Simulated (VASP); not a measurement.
An input for Quantum ESPRESSO's pw.x (written as the equivalent of a VASP run, and not itself run):

```
&CONTROL
  calculation = 'scf'
  pseudo_dir = './pseudo'
  outdir = './out'
  tprnfor = .true.
  tstress = .true.
/
&SYSTEM
  ibrav = 0
  nat = 2
  ntyp = 2
  ecutwfc = 84
  occupations = 'smearing'
  smearing = 'gaussian'
  degauss = 0.003675
  input_dft = 'pbe'
/
&ELECTRONS
  conv_thr = 7.3e-09
  electron_maxstep = 100
/
ATOMIC_SPECIES
  Mg 24.305 Mg.upf
  S 32.060 S.upf
CELL_PARAMETERS angstrom
    -0.0000000    2.6116334    2.6116334
     2.6116334   -0.0000000    2.6116334
     2.6116334    2.6116334    0.0000000
ATOMIC_POSITIONS crystal
  Mg  -0.0287177  0.0287177 -0.0287177
  S    0.5000000  0.5000000  0.5000000
K_POINTS automatic
  8 8 8 0 0 0
```

**Question.** Translate this input to VASP (INCAR, KPOINTS, POSCAR, choice of POTCAR).

**Answer.** One answer among several that fit: 
POSCAR:
```
MgS
1
   -0.0000000000     2.6116333956     2.6116333956
    2.6116333956    -0.0000000000     2.6116333956
    2.6116333956     2.6116333956     0.0000000000
Mg S
1 1
Direct
 -0.0287176600   0.0287176600  -0.0287176600
  0.5000000000   0.5000000000   0.5000000000
```

INCAR:
```
! general
SYSTEM = MgS
PREC   = Accurate
ENCUT  = 480
LREAL  = .FALSE.   ! projection in real space or not
LASPH  = .TRUE.

! electronic loop
EDIFF  = 1E-7   ! SCF stop (eV)
NELM   = 100   ! most electronic steps
ALGO   = Normal

! smearing
ISMEAR = 0
SIGMA  = 0.05   ! width (eV)

! functional
GGA    = PE

! ions
ISIF   = 2   ! forces and stress, cell fixed

! output
LWAVE  = .FALSE.
LCHARG = .FALSE.
```

KPOINTS:
```
Regular mesh
0
Gamma
 8 8 8
```

POTCAR, in this order: Mg S (PBE.64 set). Program: vasp_std.

Limits of the translation: the potentials are each code's own (VASP's PAW set, PseudoDojo norm-conserving files in pw.x), so ENCUT and ecutwfc are chosen apart and not converted; conv_thr bounds pw.x's estimated SCF error, while EDIFF bounds the energy change between steps.

The compound is MgS in the rock salt structure. This cell was strained or had an atom moved on purpose.
